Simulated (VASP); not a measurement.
VASP runs on CeO2 (space group Fm-3m) share one base input (PBE GGA, plane waves, VASP's PBE PAW potentials (set 64)) and change the settings named in each case.

**POSCAR**
```
CeO2
1
    0.0000000000     2.7093950000     2.7093950000
    2.7093950000     0.0000000000     2.7093950000
    2.7093950000     2.7093950000     0.0000000000
Ce O
1 2
Direct
  0.0000000000   0.0000000000   0.0000000000
  0.2500000000   0.2500000000   0.2500000000
  0.7500000000   0.7500000000   0.7500000000
```

KPOINTS:
```
kpoints
0
gamma
 6 6 6
```

### INCAR
```
! general
SYSTEM  = CeO2
PREC    = Accurate
ENCUT   = 400
LREAL   = .FALSE.
LASPH   = .TRUE.

! electronic loop
EDIFF   = 1E-6
NELM    = 100
ALGO    = Normal
LMAXMIX = 6

! smearing
ISMEAR  = -1
SIGMA   = 0.05

! functional
GGA     = PE

! ions
ISIF    = 2

! output
LWAVE   = .FALSE.
LCHARG  = .FALSE.
```

POTCAR, in this order: Ce O (PBE.64 set). Program: vasp_std.

```
change                                                                                                                          E(σ→0) (eV/atom)  pressure (GPa)
------------------------------------------------------------------------------------------------------------------------------  ----------------  --------------
base run                                                                                                                                 -8.7535           -0.45
GGA removed, POTCAR Ce O (LDA.64 set)                                                                                                    -9.6262             ___
GGA_COMPAT = .FALSE., LNONCOLLINEAR = .TRUE., LSORBIT = .TRUE., MAGMOM = 0.0 0.0 0.0 0.0 0.0 0.0 0.0 0.0 0.0, program vasp_ncl           -8.8645           -0.42
KPOINTS 5×5×5 Γ-centred mesh                                                                                                             -8.7524             ___
LDAU = .TRUE., LDAUJ = 0 0, LDAUL = 3 -1, LDAUTYPE = 2, LDAUU = 2.0 0                                                                    -8.4734            1.52
```

### Question
Complete the blanks.

### Answer

- KPOINTS 5×5×5 Γ-centred mesh, pressure (GPa): -0.53
- GGA removed, POTCAR Ce O (LDA.64 set), pressure (GPa): -11.02

Energies of different potentials or functionals have different zeros.  At 400 eV the pressure can carry a Pulay error.

Left out are runs that ran out of time, are held back, or changed the cell or the kind of run, fixed moments of cells without a moment, rows past the twelfth, gaps on odd meshes, pressures of charged cells and columns that move by less than the noise.

The structure comes from a computed database's CeO2 entry; how it stands against other phases isn't given here. The cell was not relaxed at this level, its lattice was scaled by up to 2.5 %.
